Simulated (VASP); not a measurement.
# KTaTe3 (R3m) in VASP: relaxation of cell and atoms with PBE

Aim: the relaxation of cell and atoms of KTaTe3 with PBE.

Everything below comes from runs of VASP 6.6.1. Logs are shortened: lines on timing, memory, paths and dates and some standing lists are left out, and cuts for length are marked.

## 1. The cell of the first run

The structure is trigonal, space group R3m (No. 160). The conventional cell has a = 6.745 Å, b = 6.745 Å, c = 8.297 Å, α = 90.00°, β = 90.00°, γ = 120.00°. Within 4.3 Å of K (site symmetry 3m) lie 12 Te at 3.27 to 3.49 Å and 8 Ta at 4.06 to 4.23 Å. Ta (site symmetry 3m) has 6 Te at 2.26 to 2.53 Å within 3.0 Å. Te (site symmetry m) has 2 Ta at 2.26 to 2.53 Å within 3.0 Å.

## 2. Relaxation of cell and atoms, PBE

INCAR reads:

```
PREC = Accurate
ENCUT = 600
EDIFF = 1E-7
ISMEAR = 0
SIGMA = 0.03
LREAL = F
LASPH = T
NELM = 100
ALGO = Normal
ISIF = 3
LWAVE = F
LCHARG = F
GGA = PE
IBRION = 2
NSW = 80
EDIFFG = -0.02
```

KPOINTS reads:

```
regular mesh
0
Gamma
  4 4 4
```

POSCAR reads:

```
KTaTe3
1.0
    3.3727450412      1.9472552575      2.7656038401
   -3.3727450412      1.9472552575      2.7656038401
    0.0000000000     -3.8945105149      2.7656038401
K Ta Te
1 1 3
Direct
    0.9867377200      0.9867377200      0.9867377200
    0.4969473300      0.4969473300      0.4969473300
    0.9688577500      0.4704781000      0.4704781000
    0.4704781000      0.9688577500      0.4704781000
    0.4704781000      0.4704781000      0.9688577500
```

Potentials or basis: VASP PAW PBE potentials, release 64 (K_sv, Ta_pv, Te).

The run is started by

```console
> cat potpaw_PBE.64/K_sv/POTCAR potpaw_PBE.64/Ta_pv/POTCAR potpaw_PBE.64/Te/POTCAR > POTCAR
> mpirun -np 1 vasp_std > vasp.out
```

OUTCAR:

```text
PREC = Accurate
   ENCUT = 600
   EDIFF = 1E-7
   ISMEAR = 0
   LREAL = F
   LASPH = T
   NELM = 100
   ISIF = 3
   GGA = PE
   IBRION = 2
   NSW = 80
   EDIFFG = -0.02

 ion  position               nearest neighbor table
   1  0.987  0.987  0.987-   3 3.27   4 3.27   5 3.27   5 3.38   5 3.38   3 3.38   4 3.38   4 3.38
                             3 3.38   3 3.49   4 3.49   5 3.49
   2  0.497  0.497  0.497-   5 2.26   4 2.26   3 2.26   5 2.53   4 2.53   3 2.53
   3  0.969  0.470  0.470-   2 2.26   2 2.53   1 3.27   4 3.36   5 3.36   1 3.38   1 3.38   5 3.38
                             5 3.38   4 3.38   4 3.38   4 3.38   5 3.38   1 3.49
   4  0.470  0.969  0.470-   2 2.26   2 2.53   1 3.27   3 3.36   5 3.36   1 3.38   1 3.38   5 3.38
                             5 3.38   3 3.38   3 3.38   3 3.38   5 3.38   1 3.49
   5  0.470  0.470  0.969-   2 2.26   2 2.53   1 3.27   3 3.36   4 3.36   1 3.38   1 3.38   3 3.38
                             4 3.38   4 3.38   3 3.38   3 3.38   4 3.38   1 3.49

  LATTYP: Found a trigonal (rhomboedric) cell.
 ALAT       =     4.7765863073
 COS(alpha) =     0.0028470880

  Lattice vectors:

 A1 = (   3.3727450412,   1.9472552575,   2.7656038401)
 A2 = (  -3.3727450412,   1.9472552575,   2.7656038401)
 A3 = (   0.0000000000,  -3.8945105149,   2.7656038401)

Analysis of symmetry for initial positions (statically):
=====================================================================
 Subroutine PRICEL returns:
 Original cell was already a primitive cell.

 Routine SETGRP: Setting up the symmetry group for a
 trigonal (rhombohedral) supercell.

 Subroutine GETGRP returns: Found  6 space group operations
 (whereof  6 operations were pure point group operations)
 out of a pool of 12 trial point group operations.

The static configuration has the point symmetry C_3v.

Analysis of symmetry for dynamics (positions and initial velocities):
=====================================================================
 Subroutine PRICEL returns:
 Original cell was already a primitive cell.

 Routine SETGRP: Setting up the symmetry group for a
 trigonal (rhombohedral) supercell.

 Subroutine GETGRP returns: Found  6 space group operations
 (whereof  6 operations were pure point group operations)
 out of a pool of 12 trial point group operations.

The dynamic configuration has the point symmetry C_3v.

 Subroutine INISYM returns: Found  6 space group operations
 (whereof  6 operations are pure point group operations),
 and found     1 'primitive' translations

----------------------------------------------------------------------------------------

                                     Primitive cell

  volume of cell :     108.9802

  direct lattice vectors                    reciprocal lattice vectors
     3.372745041  1.947255257  2.765603840     0.148247197  0.085590559  0.120528229
    -3.372745041  1.947255257  2.765603840    -0.148247197  0.085590559  0.120528229
     0.000000000 -3.894510515  2.765603840     0.000000000 -0.171181119  0.120528229

  length of vectors
     4.776586307  4.776586307  4.776586307     0.209356226  0.209356226  0.209356226

  position of ions in fractional coordinates (direct lattice)
     0.986737720  0.986737720  0.986737720
     0.496947330  0.496947330  0.496947330
     0.968857750  0.470478100  0.470478100
     0.470478100  0.968857750  0.470478100
     0.470478100  0.470478100  0.968857750

  ion indices of the primitive-cell ions
   primitive index   ion index
                 1           1
                 2           2
                 3           3
                 4           4
                 5           5

----------------------------------------------------------------------------------------

 KPOINTS: regular mesh

Automatic generation of k-mesh.
 Grid dimensions read from file:
 generate k-points for:    4    4    4

 Generating k-lattice:

  Cartesian coordinates                     Fractional coordinates (reciprocal lattice)
     0.037061799  0.021397640  0.030132057     0.250000000  0.000000000  0.000000000
    -0.037061799  0.021397640  0.030132057     0.000000000  0.250000000  0.000000000
     0.000000000 -0.042795280  0.030132057     0.000000000  0.000000000  0.250000000

  Length of vectors
     0.052339057  0.052339057  0.052339057

  Shift w.r.t. Gamma in fractional coordinates (k-lattice)
     0.000000000  0.000000000  0.000000000

 Subroutine IBZKPT returns following result:
 ===========================================

 Found     13 irreducible k-points:

 Following reciprocal coordinates:
            Coordinates               Weight
  0.000000  0.000000  0.000000      1.000000
  0.250000 -0.000000  0.000000      6.000000
  0.500000 -0.000000  0.000000      3.000000
  0.250000  0.250000  0.000000      6.000000
  0.500000  0.250000  0.000000     12.000000
 -0.250000  0.250000  0.000000      6.000000
  0.500000  0.500000  0.000000      3.000000
  0.250000  0.250000  0.250000      2.000000
  0.500000  0.250000  0.250000      6.000000
 -0.250000  0.250000  0.250000      6.000000
  0.500000  0.500000  0.250000      6.000000
 -0.250000  0.500000  0.250000      6.000000
  0.500000  0.500000  0.500000      1.000000
   k-points           NKPTS =     13   k-points in BZ     NKDIM =     13   number of bands    NBANDS=     23
   number of dos      NEDOS =    301   number of ions     NIONS =      5
   total plane-waves  NPLWV =  64000
   dimension x,y,z NGX =    40 NGY =   40 NGZ =   40
   dimension x,y,z NGXF=    80 NGYF=   80 NGZF=   80
   ions per type =               1   1   3
   NGX,Y,Z   is equivalent  to a cutoff of  13.92, 13.92, 13.92 a.u.
   NGXF,Y,Z  is equivalent  to a cutoff of  27.84, 27.84, 27.84 a.u.
 SYSTEM =  unknown system
   PREC   = accura    normal or accurate (medium, high low for compatibility)
   ISTART =      0    job   : 0-new  1-cont  2-samecut
   ICHARG =      2    charge: 1-file 2-atom 10-const
   ISPIN  =      1    spin polarized calculation?
   LNONCOLLINEAR =      F non collinear calculations
   LSORBIT =      F    spin-orbit coupling
   LASPH  =      T    aspherical Exc in radial PAW
   ENCUT  =  600.0 eV  44.10 Ry    6.64 a.u.   9.54  9.54  9.54*2*pi/ulx,y,z
   NELM   =    100;   NELMIN=  2; NELMDL= -5     # of ELM steps
   EDIFF  = 0.1E-06   stopping-criterion for ELM
   LREAL  =      F    real-space projection
   EDIFFG = -.2E-01   stopping-criterion for IOM
   NSW    =     80    number of steps for IOM
   IBRION =      2    ionic relax: 0-MD 1-quasi-New 2-CG
   NFREE  =      1    steps in history (QN), initial steepest desc. (CG)
   ISIF   =      3    stress and relaxation
   ISYM   =      2    0-nonsym 1-usesym 2-fastsym
   POTIM  = 0.5000    time-step for ionic-motion
   TEBEG  =    0.0;   TEEND  =   0.0 temperature during run
   PSTRESS=    0.0 pullay stress
   NELECT =      38.0000    total number of electrons
   NUPDOWN=      -1.0000    fix difference up-down
   EMIN   =  10.00;   EMAX   =-10.00  energy-range for DOS
   EFERMI =   0.00;   METHOD = LEGACY
   ISMEAR =     0;   SIGMA  =   0.03  broadening in eV -4-tet -1-fermi 0-gaus
   EFERMI_NEDOS =   21; number of points for ismear=-14 and -15
   IALGO  =     38    algorithm
   IMIX   =      4    mixing-type and parameters
     AMIX     =   0.40;   BMIX     =  1.00
     AMIX_MAG =   1.60;   BMIX_MAG =  1.00
  volume/ion in A,a.u.               =      21.80       147.09
  Fermi-wavevector in a.u.,A,eV,Ry     =   1.152268  2.177471 18.064747  1.327721
  Thomas-Fermi vector in A             =   2.288920
   LORBIT       =      0    0 simple, 1 ext, 2 COOP (PROOUT), +10 PAW based schemes
   GGA     = PE    functional components
   LHFCALC =     F    Hartree Fock is set to
   AEXX    =    0.0000 exact exchange contribution
   IVDW    =     0    specifies the selected vdW correction
   LEPSILON=     F    determine dielectric tensor
   LRPA    =     F    only Hartree local field effects (RPA)
 conjugate gradient relaxation of ions
 non-spin polarized calculation
 Gauss-broadening in eV      SIGMA  =   0.03
  energy-cutoff  :      600.00
  volume of cell :      108.98
 maximum number of plane-waves:      3719
 NGX is ok and might be reduce to    40
   NGX = 19   NGY = 19   NGZ = 19

--------------------------------------- Ionic step        1  -------------------------------------------

 number of electron      37.9999999 magnetization

 Free energy of the ion-electron system (eV)
  ---------------------------------------------------
  ext. energy  EPLUGINS =         0.00000000
  ---------------------------------------------------
  free energy    TOTEN  =       -15.95770119 eV

  energy without entropy =      -15.95590271  energy(sigma->0) =      -15.95680195

 E-fermi :   9.2256     XC(G=0): -10.6983

 val. band max:        9.0967715664   @ k =   0.5000  -0.0000   0.0000
 cond. band min:       9.2267718907   @ k =   0.2500   0.2500   0.0000
 fundamental gap:      0.1300003242
 Fermi energy:         9.2256404600

 k-point     1 :       0.0000    0.0000    0.0000
  band No.  band energies     occupation
      1     -26.3757      2.00000
      2     -26.3757      2.00000
      3     -26.3107      2.00000
      4     -22.2169      2.00000
      5      -5.9687      2.00000
      6      -5.8336      2.00000
[... 437 lines left out ...]
  FREE ENERGIE OF THE ION-ELECTRON SYSTEM (eV)
  ---------------------------------------------------
  free  energy   TOTEN  =       -21.6621155115 eV

  energy  without entropy=      -21.6581606632  energy(sigma->0) =      -21.66013809

[... ionic steps 4 to 21 ...]

--------------------------------------- Ionic step       22  -------------------------------------------

 number of electron      37.9999998 magnetization

------------------------ aborting loop because EDIFF is reached ----------------------------------------

  FORCE on cell =-STRESS in cart. coord.  units (eV):
  Direction    XX          YY          ZZ          XY          YZ          ZX
  --------------------------------------------------------------------------------------
  -------------------------------------------------------------------------------------
  Total       -0.0349248     -0.0349248      0.0380825     -0.0000000      0.0000000     -0.0000000
  in kB       -0.3321370     -0.3321370      0.3621674     -0.0000000      0.0000000     -0.0000000
  external PRESSURE =      -0.1007022 kB  Pullay stress =       0.0000000 kB
[... 63 lines left out ...]
  energy  without entropy=      -23.9826882312  energy(sigma->0) =      -23.98268823

--------------------------------------- Ionic step       24  -------------------------------------------

 number of electron      37.9999999 magnetization

 Free energy of the ion-electron system (eV)
  ---------------------------------------------------
  ext. energy  EPLUGINS =         0.00000000
  ---------------------------------------------------
  free energy    TOTEN  =       -23.98281423 eV

  energy without entropy =      -23.98281423  energy(sigma->0) =      -23.98281423

 E-fermi :   3.9350     XC(G=0):  -8.7298

 val. band max:        3.7888714036   @ k =   0.0000   0.0000   0.0000
 cond. band min:       4.3720590277   @ k =   0.5000   0.5000   0.0000
 fundamental gap:      0.5831876241
 Fermi energy:         3.9349539313

 k-point     1 :       0.0000    0.0000    0.0000
  band No.  band energies     occupation
      1     -31.8095      2.00000
      2     -31.8086      2.00000
      3     -31.8086      2.00000
      4     -26.6851      2.00000
      5     -10.1675      2.00000
      6     -10.1675      2.00000
[... 359 lines left out ...]
  FREE ENERGIE OF THE ION-ELECTRON SYSTEM (eV)
  ---------------------------------------------------
  free  energy   TOTEN  =       -23.9828142337 eV

  energy  without entropy=      -23.9828142337  energy(sigma->0) =      -23.98281423

 reached required accuracy - stopping structural energy minimisation
```

It took 27 min on 1 thread of Intel Xeon 8259CL, shared host; peak memory 0.28 GiB.

Results:

- Free energy: -23.9828 eV
- Relaxed volume: 33.69 Å³/atom
- Relaxed cell: a = 5.523 Å, b = 5.523 Å, c = 5.523 Å, α = 90.04°, β = 90.04°, γ = 90.04°
- Space group after relaxing (to 0.05 Å): R3m (No. 160)
- Energy gained by relaxing: 1605.0 meV/atom
- Ionic steps: 24
- Pressure after relaxing: 0.0 GPa
- Largest force after relaxing: 0.019 eV/Å
- Band gap on the k mesh: zero (band 19 reaches 4.43 eV, above the bottom of band 20 at 3.48 eV)

Forces in eV/Å, atoms in the order of the input:
```
K    0.000  0.000 -0.010
Ta   0.000  0.000 -0.019
Te   0.009  0.005  0.009
Te  -0.009  0.005  0.009
Te   0.000 -0.010  0.009
```

The path:
| step | energy change (eV) | largest force (eV/Å) | pressure (GPa) | volume (Å³) |
| --- | --- | --- | --- | --- |
| 1 | 0.0000 | 7.5426 | 58.91 | 108.98 |
| 2 | -5.1148 | 3.6912 | -4.84 | 290.45 |
| 3 | -5.7044 | 2.9561 | -4.74 | 262.03 |
| 4 | -6.1981 | 2.1393 | -4.43 | 239.82 |
| 5 | -7.4984 | 2.1201 | 3.04 | 165.91 |
| 6 | -7.4772 | 1.9123 | 1.02 | 174.36 |
| 7 | -7.4978 | 2.0281 | 1.99 | 169.99 |
| 8 | -7.7911 | 0.5481 | -3.08 | 182.51 |
| 9 | -7.7985 | 0.6948 | -2.52 | 180.47 |
| 10 | -7.9933 | 0.3319 | -0.81 | 171.36 |
| 11 | -8.0163 | 0.0762 | 0.30 | 167.47 |
| 12 | -8.0163 | 0.0935 | 0.22 | 167.72 |
| 13 | -8.0197 | 0.0630 | 0.04 | 168.37 |
| 14 | -8.0205 | 0.0719 | -0.08 | 168.86 |
| 15 | -8.0216 | 0.0596 | -0.01 | 168.61 |
| 16 | -8.0223 | 0.0463 | 0.08 | 168.26 |
| 17 | -8.0228 | 0.0419 | -0.06 | 168.71 |
| 18 | -8.0228 | 0.0409 | -0.10 | 168.81 |
| 19 | -8.0232 | 0.0377 | -0.06 | 168.68 |
| 20 | -8.0239 | 0.0574 | 0.04 | 168.29 |
| 21 | -8.0246 | 0.0308 | 0.02 | 168.36 |
| 22 | -8.0250 | 0.0253 | -0.01 | 168.47 |
| 23 | -8.0250 | 0.0214 | -0.01 | 168.46 |
| 24 | -8.0251 | 0.0185 | 0.00 | 168.44 |

Final structure:
```
CELL_PARAMETERS angstrom
3.90646 2.25540 3.18626
-3.90646 2.25540 3.18626
0.00000 -4.51080 3.18626
ATOMIC_POSITIONS crystal
K 0.97769 0.97769 0.97769
Ta 0.48298 0.48298 0.48298
Te 0.97989 0.47647 0.47647
Te 0.47647 0.97989 0.47647
Te 0.47647 0.47647 0.97989
```

Caveat: the volume moved by over 15 % at a fixed basis, so the end points are rough; spin-orbit coupling is left out, which moves the levels of the heavy elements.
